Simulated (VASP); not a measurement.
A convergence study with VASP on InP (zinc blende): one setting is varied, all else stays as given below, so the limit is that of these other settings. The cell's lengths are 1 % over those of the tabulated start and one atom is moved, so it is off equilibrium.

```xyz
2
Lattice="0.0000 2.9644 2.9644 2.9644 0.0000 2.9644 2.9644 2.9644 0.0000" Properties=species:S:1:pos:R:3 pbc="T T T"
In     0.0000     0.0000     0.0000
P      1.5428     1.4822     1.4822
```

Computed with PBE GGA, VASP's PBE PAW potentials (set 64) (plane waves; VASP 6.6.1). The tightest run used: 1000 eV cut-off, 9×9×9 Γ-centred mesh, Gaussian smearing of 0.050 eV, potentials In_d P.

Unless said otherwise, spin-orbit coupling is left out, though it shifts the bands of the heavy elements here. Gaps are read on the run's mesh, which can miss a band edge.

Q: The settings run are ENCUT = 150; ENCUT = 200; ENCUT = 250; ENCUT = 300; ENCUT = 350; ENCUT = 400; ENCUT = 450; ENCUT = 500; ENCUT = 550; ENCUT = 600; ENCUT = 650; ENCUT = 700; ENCUT = 750; ENCUT = 800; ENCUT = 850; ENCUT = 1000. From which on does the stress (every component) stay within 0.5 GPa of the tightest run?

A: From ENCUT = 250 on: it is off by 0.35 there and by no more than 0.5 in any finer run, while ENCUT = 200 is off by 11.22.
| setting | E (eV/atom) | pressure (GPa) | gap on the mesh (eV) | plane waves | difference judged (GPa) |
|---|---|---|---|---|---|
| ENCUT = 150 | -2.1266 | -138.41 | 0.327 | 229 | 139.45 |
| ENCUT = 200 | -4.1268 | -10.19 | 0.408 | 347 | 11.22 |
| ENCUT = 250 | -4.1929 | 0.67 | 0.416 | 489 | 0.35 |
| ENCUT = 300 | -4.1944 | 0.68 | 0.419 | 624 | 0.35 |
| ENCUT = 350 | -4.1948 | 0.76 | 0.421 | 785 | 0.27 |
| ENCUT = 400 | -4.1957 | 0.98 | 0.422 | 958 | 0.05 |
| ENCUT = 450 | -4.1959 | 1.02 | 0.423 | 1147 | 0.01 |
| ENCUT = 500 | -4.1957 | 0.99 | 0.422 | 1363 | 0.04 |
| ENCUT = 550 | -4.1956 | 0.99 | 0.422 | 1544 | 0.03 |
| ENCUT = 600 | -4.1957 | 1.02 | 0.422 | 1807 | 0.01 |
| ENCUT = 650 | -4.1958 | 1.03 | 0.422 | 1980 | 0.00 |
| ENCUT = 700 | -4.1958 | 1.03 | 0.422 | 2204 | 0.00 |
| ENCUT = 750 | -4.1957 | 1.02 | 0.422 | 2449 | 0.00 |
| ENCUT = 800 | -4.1958 | 1.02 | 0.422 | 2701 | 0.00 |
| ENCUT = 850 | -4.1957 | 1.03 | 0.422 | 2950 | 0.00 |
| ENCUT = 1000 | -4.1957 | 1.03 | 0.422 | 3765 | 0.00 |

Left out are rungs that failed or repeat a setting and relaxations that didn't move; long series are thinned to 24 rows.

The compound is InP in the zinc blende structure. The cell was not relaxed at this level, it is distorted from the ideal structure.
